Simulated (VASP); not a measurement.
# SrB2Rh2 (Fddd) in VASP: single point with r2SCAN

Aim: the single point of SrB2Rh2 with r2SCAN.

Everything below comes from runs of VASP 6.6.1. Logs are shortened: lines on timing, memory, paths and dates and some standing lists are left out, and cuts for length are marked.

### Step 1. The cell of the first run

Symmetry: Fddd, No. 70, orthorhombic system. The conventional cell has a = 5.963 Å, b = 9.305 Å, c = 10.610 Å, α = 90.00°, β = 90.00°, γ = 90.00°. Sr (site symmetry 222) has 10 B at 3.01 to 3.41 Å and 10 Rh at 3.04 to 3.92 Å and 4 Sr at 3.83 Å within 4.0 Å. B (site symmetry 2) has 4 Rh at 2.07 to 2.15 Å within 2.7 Å. Within 2.8 Å of Rh (site symmetry 2) lie 4 B at 2.07 to 2.15 Å and 3 Rh at 2.76 to 2.77 Å.

### Step 2. Single point, r2SCAN

The input, POSCAR:

```
SrB2Rh2
1.0
    0.0000000000      4.6524130000      2.9817200000
    0.0000000000     -4.6524130000      2.9817200000
    5.3049580000      0.0000000000     -2.9817200000
Sr B Rh
2 4 4
Direct
    0.0000000000      0.0000000000      0.0000000000
    0.7500000000      0.2500000000      0.5000000000
    0.3230000000      0.6770000000      0.0000000000
    0.6770000000      0.3230000000      0.0000000000
    0.4270000000      0.5730000000      0.5000000000
    0.0730000000      0.9270000000      0.5000000000
    0.3698000000      0.3698000000      0.7396000000
    0.6302000000      0.6302000000      0.2604000000
    0.3802000000      0.8802000000      0.7604000000
    0.1198000000      0.6198000000      0.2396000000
```

The input, INCAR.step1:

```
SYSTEM = SrB2Rh2
PREC = Accurate
ENCUT = 520
ISMEAR = -1
SIGMA = 0.0477
LREAL = .False.
LASPH = .True.
NELM = 100
NBANDS = 57
GGA = PE
ALGO = Normal
EDIFF = 1E-4
LWAVE = .True.
LCHARG = .False.
```

The input, INCAR.step2:

```
SYSTEM = SrB2Rh2
PREC = Accurate
ENCUT = 520
EDIFF = 1E-6
ISMEAR = -1
SIGMA = 0.0477
LREAL = .False.
LASPH = .True.
NELM = 100
ALGO = Normal
ISIF = 2
LWAVE = .False.
LCHARG = .True.
METAGGA = R2SCAN
LMIXTAU = .True.
LELF = .True.
LVHAR = .True.
NBANDS = 57
ISTART = 1
```

The input, KPOINTS:

```
Automatic mesh
0
Gamma
  4 4 4
  0 0 0
```

Potentials or basis: VASP PAW PBE potentials, release 64 (Sr_sv, B, Rh_pv).

Started as:

```sh
> cat potpaw_PBE.64/Sr_sv/POTCAR potpaw_PBE.64/B/POTCAR potpaw_PBE.64/Rh_pv/POTCAR > POTCAR
> cp INCAR.step1 INCAR
> mpirun -np 1 vasp_std > vasp.out
> cp INCAR.step2 INCAR
> mpirun -np 1 vasp_std > vasp.out
```

OUTCAR:

```text
SYSTEM = SrB2Rh2
   PREC = Accurate
   ENCUT = 520
   EDIFF = 1E-6
   ISMEAR = -1
   LREAL = .False.
   LASPH = .True.
   NELM = 100
   ISIF = 2
   METAGGA = R2SCAN
   ISTART = 1

 ion  position               nearest neighbor table
   1  0.000  0.000  0.000-   3 3.01   4 3.01  10 3.04   9 3.04  10 3.04   9 3.04   5 3.12   5 3.12
                             6 3.12   6 3.12   8 3.29   7 3.29   8 3.29   7 3.29   3 3.41   4 3.41
   2  0.750  0.250  0.500-   5 3.01   6 3.01   7 3.04   8 3.04   8 3.04   7 3.04   3 3.12   3 3.12
                             4 3.12   4 3.12  10 3.29   9 3.29   9 3.29  10 3.29   5 3.41   6 3.41
   3  0.323  0.677  0.000-   9 2.07  10 2.07   7 2.15   8 2.15   1 3.01   2 3.12   2 3.12   1 3.41
                             1 3.41
   4  0.677  0.323  0.000-   9 2.07  10 2.07   7 2.15   8 2.15   1 3.01   2 3.12   2 3.12   1 3.41
                             1 3.41
   5  0.427  0.573  0.500-   7 2.07   8 2.07   9 2.15  10 2.15   2 3.01   1 3.12   1 3.12   2 3.41
                             2 3.41
   6  0.073  0.927  0.500-   7 2.07   8 2.07   9 2.15  10 2.15   2 3.01   1 3.12   1 3.12   2 3.41
                             2 3.41
   7  0.370  0.370  0.740-   6 2.07   5 2.07   3 2.15   4 2.15   8 2.76   9 2.77   9 2.77   2 3.04
                             2 3.04   1 3.29   1 3.29   1 3.92
   8  0.630  0.630  0.260-   6 2.07   5 2.07   3 2.15   4 2.15   7 2.76  10 2.77  10 2.77   2 3.04
                             2 3.04   1 3.29   1 3.29   1 3.92
   9  0.380  0.880  0.760-   4 2.07   3 2.07   5 2.15   6 2.15  10 2.76   7 2.77   7 2.77   1 3.04
                             1 3.04   2 3.29   2 3.29   2 3.92
  10  0.120  0.620  0.240-   4 2.07   3 2.07   5 2.15   6 2.15   9 2.76   8 2.77   8 2.77   1 3.04
                             1 3.04   2 3.29   2 3.29   2 3.92

  LATTYP: Found a face centered orthorhombic cell.
 ALAT       =     5.9634400000
 B/A-ratio  =     1.5603118334
 C/A-ratio  =     1.7791603504

  Lattice vectors:

 A1 = (   5.3049580000,  -4.6524130000,   0.0000000000)
 A2 = (   5.3049580000,   0.0000000000,   2.9817200000)
 A3 = (   0.0000000000,  -4.6524130000,   2.9817200000)

Analysis of symmetry for initial positions (statically):
=====================================================================
 Subroutine PRICEL returns:
 Original cell was already a primitive cell.

 Routine SETGRP: Setting up the symmetry group for a
 face centered orthorhombic supercell.

 Subroutine GETGRP returns: Found  8 space group operations
 (whereof  4 operations were pure point group operations)
 out of a pool of  8 trial point group operations.

The static configuration has the point symmetry D_2 .
 The point group associated with its full space group is D_2h.

Analysis of symmetry for dynamics (positions and initial velocities):
=====================================================================
 Subroutine PRICEL returns:
 Original cell was already a primitive cell.

 Routine SETGRP: Setting up the symmetry group for a
 face centered orthorhombic supercell.

 Subroutine GETGRP returns: Found  8 space group operations
 (whereof  4 operations were pure point group operations)
 out of a pool of  8 trial point group operations.

The dynamic configuration has the point symmetry D_2 .
 The point group associated with its full space group is D_2h.

 Subroutine INISYM returns: Found  8 space group operations
 (whereof  4 operations are pure point group operations),
 and found     1 'primitive' translations

----------------------------------------------------------------------------------------

                                     Primitive cell

  volume of cell :     147.1828

  direct lattice vectors                    reciprocal lattice vectors
     0.000000000  4.652413000  2.981720000     0.094251453  0.107471112  0.167688448
     0.000000000 -4.652413000  2.981720000     0.094251453 -0.107471112  0.167688448
     5.304958000  0.000000000 -2.981720000     0.188502906  0.000000000  0.000000000

  length of vectors
     5.525902721  5.525902721  6.085493697     0.220346981  0.220346981  0.188502906

  position of ions in fractional coordinates (direct lattice)
     0.000000000  0.000000000  0.000000000
     0.750000000  0.250000000  0.500000000
     0.323000000  0.677000000  0.000000000
     0.677000000  0.323000000  0.000000000
     0.427000000  0.573000000  0.500000000
     0.073000000  0.927000000  0.500000000
     0.369800000  0.369800000  0.739600000
     0.630200000  0.630200000  0.260400000
     0.380200000  0.880200000  0.760400000
     0.119800000  0.619800000  0.239600000

  ion indices of the primitive-cell ions
   primitive index   ion index
                 1           1
                 2           2
                 3           3
                 4           4
                 5           5
                 6           6
                 7           7
                 8           8
                 9           9
                10          10

----------------------------------------------------------------------------------------

 KPOINTS: Automatic mesh

Automatic generation of k-mesh.
 Grid dimensions read from file:
 generate k-points for:    4    4    4

 Generating k-lattice:

  Cartesian coordinates                     Fractional coordinates (reciprocal lattice)
     0.023562863  0.026867778  0.041922112     0.250000000  0.000000000  0.000000000
     0.023562863 -0.026867778  0.041922112     0.000000000  0.250000000  0.000000000
     0.047125727  0.000000000  0.000000000     0.000000000  0.000000000  0.250000000

  Length of vectors
     0.055086745  0.055086745  0.047125727

  Shift w.r.t. Gamma in fractional coordinates (k-lattice)
     0.000000000  0.000000000  0.000000000

 Subroutine IBZKPT returns following result:
 ===========================================

 Found     18 irreducible k-points:

 Following reciprocal coordinates:
            Coordinates               Weight
  0.000000  0.000000  0.000000      1.000000
  0.250000  0.000000 -0.000000      8.000000
  0.500000  0.000000 -0.000000      4.000000
  0.250000  0.250000 -0.000000      4.000000
  0.500000  0.250000 -0.000000      8.000000
 -0.250000  0.250000  0.000000      2.000000
[... 10 lines left out ...]
 -0.250000  0.250000  0.500000      2.000000
  0.500000  0.500000  0.500000      1.000000
   k-points           NKPTS =     18   k-points in BZ     NKDIM =     18   number of bands    NBANDS=     57
   number of dos      NEDOS =    301   number of ions     NIONS =     10
   total plane-waves  NPLWV =  84672
   dimension x,y,z NGX =    42 NGY =   42 NGZ =   48
   dimension x,y,z NGXF=    84 NGYF=   84 NGZF=   96
   ions per type =               2   4   4
   NGX,Y,Z   is equivalent  to a cutoff of  12.64, 12.64, 13.11 a.u.
   NGXF,Y,Z  is equivalent  to a cutoff of  25.27, 25.27, 26.23 a.u.
 SYSTEM =  SrB2Rh2
   PREC   = accura    normal or accurate (medium, high low for compatibility)
   ISTART =      1    job   : 0-new  1-cont  2-samecut
   ICHARG =      0    charge: 1-file 2-atom 10-const
   ISPIN  =      1    spin polarized calculation?
   LNONCOLLINEAR =      F non collinear calculations
   LSORBIT =      F    spin-orbit coupling
   LASPH  =      T    aspherical Exc in radial PAW
   ENCUT  =  520.0 eV  38.22 Ry    6.18 a.u.  10.27 10.27 11.31*2*pi/ulx,y,z
   NELM   =    100;   NELMIN=  2; NELMDL=  0     # of ELM steps
   EDIFF  = 0.1E-05   stopping-criterion for ELM
   LREAL  =      F    real-space projection
   EDIFFG = 0.1E-04   stopping-criterion for IOM
   NSW    =      0    number of steps for IOM
   IBRION =     -1    ionic relax: 0-MD 1-quasi-New 2-CG
   NFREE  =      0    steps in history (QN), initial steepest desc. (CG)
   ISIF   =      2    stress and relaxation
   ISYM   =      2    0-nonsym 1-usesym 2-fastsym
   POTIM  = 0.5000    time-step for ionic-motion
   TEBEG  =    0.0;   TEEND  =   0.0 temperature during run
   PSTRESS=    0.0 pullay stress
   NELECT =      92.0000    total number of electrons
   NUPDOWN=      -1.0000    fix difference up-down
   EMIN   =  10.00;   EMAX   =-10.00  energy-range for DOS
   EFERMI =   0.00;   METHOD = LEGACY
   ISMEAR =    -1;   SIGMA  =   0.05  broadening in eV -4-tet -1-fermi 0-gaus
   EFERMI_NEDOS =   21; number of points for ismear=-14 and -15
   IALGO  =     38    algorithm
   IMIX   =      4    mixing-type and parameters
     AMIX     =   0.40;   BMIX     =  1.00
     AMIX_MAG =   1.60;   BMIX_MAG =  1.00
  volume/ion in A,a.u.               =      14.72        99.32
  Fermi-wavevector in a.u.,A,eV,Ry     =   1.399754  2.645152 26.658052  1.959312
  Thomas-Fermi vector in A             =   2.522782
   LORBIT       =      0    0 simple, 1 ext, 2 COOP (PROOUT), +10 PAW based schemes
   METAGGA = R2SCAN    functional components
   LHFCALC =     F    Hartree Fock is set to
   AEXX    =    0.0000 exact exchange contribution
   IVDW    =     0    specifies the selected vdW correction
   LEPSILON=     F    determine dielectric tensor
   LRPA    =     F    only Hartree local field effects (RPA)
 non-spin polarized calculation
  energy-cutoff  :      520.00
  volume of cell :      147.18
 maximum number of plane-waves:      3998
 NGX is ok and might be reduce to    42
   NGX = 21   NGY = 21   NGZ = 23

 number of electron      91.9999999 magnetization

 Free energy of the ion-electron system (eV)
  ---------------------------------------------------
  ext. energy  EPLUGINS =         0.00000000
  ---------------------------------------------------
  free energy    TOTEN  =      -162.51970770 eV

  energy without entropy =     -162.50259060  energy(sigma->0) =     -162.51114915

 E-fermi :   7.0026     XC(G=0): -12.3244

 val. band max:        6.9998705312   @ k =   0.5000   0.0000  -0.0000
 cond. band min:       7.0080141745   @ k =   0.0000   0.0000   0.2500
 fundamental gap:      0.0081436433
 Fermi energy:         7.0025969646

 k-point     1 :       0.0000    0.0000    0.0000
  band No.  band energies     occupation
      1     -41.6206      2.00000
      2     -41.6110      2.00000
      3     -41.4227      2.00000
      4     -41.3767      2.00000
      5     -41.2790      2.00000
      6     -41.2768      2.00000
[... 1069 lines left out ...]
     56      12.6024      0.00000
     57      13.0466      0.00000

------------------------ aborting loop because EDIFF is reached ----------------------------------------

  FORCE on cell =-STRESS in cart. coord.  units (eV):
  Direction    XX          YY          ZZ          XY          YZ          ZX
  --------------------------------------------------------------------------------------
  -------------------------------------------------------------------------------------
  Total        2.2941297      3.5004722      4.3967155      0.0000000      0.0000000      0.0000000
  in kB       24.9730443     38.1048402     47.8610125      0.0000000      0.0000000      0.0000000
  external PRESSURE =      36.9796323 kB  Pullay stress =       0.0000000 kB

 VOLUME and BASIS-vectors are now :
 -----------------------------------------------------------------------------
  energy-cutoff  :      520.00
  volume of cell :      147.18
      direct lattice vectors                 reciprocal lattice vectors
     0.000000000  4.652413000  2.981720000     0.094251453  0.107471112  0.167688448
     0.000000000 -4.652413000  2.981720000     0.094251453 -0.107471112  0.167688448
     5.304958000  0.000000000 -2.981720000     0.188502906  0.000000000  0.000000000

 POSITION                                       TOTAL-FORCE (eV/Angst)
 -----------------------------------------------------------------------------------
      0.00000      0.00000      0.00000        -0.000000     -0.000000     -0.000000
      2.65248      2.32621      1.49086        -0.000000     -0.000000     -0.000000
      0.00000     -1.64695      2.98172        -0.000000      0.393104      0.000000
      0.00000      1.64695      2.98172        -0.000000     -0.393104      0.000000
      2.65248     -0.67925      1.49086        -0.000000     -0.393104     -0.000000
      2.65248     -3.97316      1.49086        -0.000000      0.393104     -0.000000
      3.92355      0.00000     -0.00000         0.102726     -0.000000     -0.000000
      1.38141      0.00000      2.98172        -0.102726     -0.000000      0.000000
      4.03389     -2.32621      1.49086        -0.102726     -0.000000      0.000000
      1.27107     -2.32621      1.49086         0.102726     -0.000000     -0.000000
 -----------------------------------------------------------------------------------
    total drift:                               -0.000000     -0.000000      0.000000

  FREE ENERGIE OF THE ION-ELECTRON SYSTEM (eV)
  ---------------------------------------------------
  free  energy   TOTEN  =      -162.5197077041 eV

  energy  without entropy=     -162.5025906024  energy(sigma->0) =     -162.51114915
```

It took 10 min on 1 thread of AMD EPYC 7R43 (Zen 3), shared host; peak memory 0.35 GiB.

Results:

```
Free energy            : -162.5197 eV
Pressure               : 3.7 GPa
Largest force          : 0.393 eV/Å
Band gap on the k mesh : zero (bands 46 and 47 overlap by 0.25 eV)
```

Forces on the atoms (eV/Å):
```
Sr   0.000  0.000  0.000
Sr   0.000  0.000  0.000
B    0.000  0.393  0.000
B    0.000 -0.393  0.000
B    0.000 -0.393  0.000
B    0.000  0.393  0.000
Rh   0.103  0.000  0.000
Rh  -0.103  0.000  0.000
Rh  -0.103  0.000  0.000
Rh   0.103  0.000  0.000
```

Caveat: the cell stands under pressure; the PAW data sets were made with another functional, which shifts forces and pressure a little.
